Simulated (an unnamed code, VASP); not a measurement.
# One calculation of Hf2CO2, two programs

```xyz
5
Lattice="3.1895 0.0000 0.0000 -1.5947 2.7622 0.0000 0.0000 0.0000 25.9800" Properties=species:S:1:pos:R:3 pbc="T T T"
O     0.0000    1.8414   13.7438
O     1.5947    0.9207   18.3906
Hf    1.5947    0.9207   14.6913
Hf    0.0000    1.8414   17.4367
C     0.0000    0.0000   16.0638
```

Alike in both runs: task single point; functional PBEsol; dispersion D4; k mesh 12 × 12 × 1; occupations gaussian, width 0.04 eV; no spin polarisation.

|  | VASP | unnamed code |
| --- | --- | --- |
| version | VASP 6.6.1 | unnamed code |
| potentials or method | VASP PAW PBE potentials, release 64 (O, Hf_pv, C) | scalar-relativistic, plane waves, PAW |
| plane-wave cutoff (eV) | 520 | 420 |
| valence electrons in the cell | 36 | 68 |

The unnamed code gave:

```
gap on the k mesh at the Fermi level (eV) : 0.78
least direct gap on the mesh (eV)         : 1.91
rms of the force components (eV/Å)        : 0.032
```

Q: What did VASP give for the same quantities?

A: gap on the k mesh at the Fermi level (eV): 0.82; least direct gap on the mesh (eV): 1.92; rms of the force components (eV/Å): 0.062.

The two sets of potentials don't hold the same shells in valence. The unnamed code warned: «pseudo_functional_mismatch».

Caveats: the PAW data sets were made with another functional, which shifts forces and pressure a little (VASP); spin-orbit coupling is left out, which moves the levels of the heavy elements.

Cost of the runs:

- unnamed code: 7.5 s of wall time on 2 threads of an Intel Xeon 6975P-C (Granite Rapids), started by `dft run input.yaml --threads 2 --pin off --max-ram 5120MiB --backend cpu --events-out ev --progress --plain --runs-dir out`.

Each time is that of a single run on a shared host, so it is rough. A run may also have computed things that aren't shown. The unnamed code was a development build. These times show the scale of the cost.
